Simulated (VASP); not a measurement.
A convergence study with VASP on PtSe₂ (atoms displaced from the space group 164 structure): one setting is varied, all else stays as given below, so the limit is that of these other settings. The cell's lengths are 1 % over those of the tabulated start and one atom is moved, so it is off equilibrium.

```
CELL_PARAMETERS angstrom
      1.88365    -3.26258     0.00000
      1.88365     3.26258     0.00000
      0.00000     0.00000     5.13080
ATOMIC_POSITIONS crystal
  Pt 0.00000 0.00000 0.00000
  Se 0.33333 0.66667 0.25500
  Se 0.68275 0.34942 0.74500
```

Calculation: PBE GGA, VASP's PBE PAW potentials (set 64) (plane waves; VASP). The tightest run used: 1000 eV cut-off, 8×8×5 Γ-centred mesh, Gaussian smearing of 0.050 eV, potentials Pt Se.

Task: The settings run are ENCUT = 150; ENCUT = 200; ENCUT = 250; ENCUT = 300; ENCUT = 350; ENCUT = 400; ENCUT = 450; ENCUT = 500; ENCUT = 550; ENCUT = 600; ENCUT = 650; ENCUT = 700; ENCUT = 750; ENCUT = 800; ENCUT = 850; ENCUT = 1000. From which on does the energy per atom stay within 0.001 eV/atom of the tightest run?

Result: From ENCUT = 350 on: it is off by 0.0002 there and by no more than 0.001 in any finer run, while ENCUT = 300 is off by 0.0021.
| setting | E (eV/atom) | pressure (GPa) | largest force (eV/Å) | plane waves | difference judged (eV/atom) |
|---|---|---|---|---|---|
| ENCUT = 150 | -4.5866 | -57.11 | 0.598 | 272 | 0.1600 |
| ENCUT = 200 | -4.7153 | -6.72 | 0.409 | 425 | 0.0314 |
| ENCUT = 250 | -4.7492 | 0.85 | 0.428 | 579 | 0.0026 |
| ENCUT = 300 | -4.7488 | 0.94 | 0.428 | 757 | 0.0021 |
| ENCUT = 350 | -4.7465 | 0.92 | 0.428 | 949 | 0.0002 |
| ENCUT = 400 | -4.7465 | 1.07 | 0.429 | 1154 | 0.0001 |
| ENCUT = 450 | -4.7467 | 1.12 | 0.429 | 1397 | 0.0000 |
| ENCUT = 500 | -4.7467 | 1.10 | 0.429 | 1618 | 0.0000 |
| ENCUT = 550 | -4.7467 | 1.10 | 0.429 | 1861 | 0.0000 |
| ENCUT = 600 | -4.7467 | 1.12 | 0.429 | 2131 | 0.0001 |
| ENCUT = 650 | -4.7468 | 1.13 | 0.429 | 2390 | 0.0001 |
| ENCUT = 700 | -4.7468 | 1.12 | 0.429 | 2670 | 0.0001 |
| ENCUT = 750 | -4.7468 | 1.12 | 0.429 | 2969 | 0.0001 |
| ENCUT = 800 | -4.7467 | 1.12 | 0.429 | 3255 | 0.0000 |
| ENCUT = 850 | -4.7466 | 1.12 | 0.429 | 3566 | 0.0000 |
| ENCUT = 1000 | -4.7467 | 1.12 | 0.429 | 4569 | 0.0000 |

Left out are rungs that failed or repeat a setting and relaxations that didn't move; long series are thinned to 24 rows.

The compound is PtSe2 in the 1T layered structure. The cell was not relaxed at this level, it is distorted from the ideal structure.
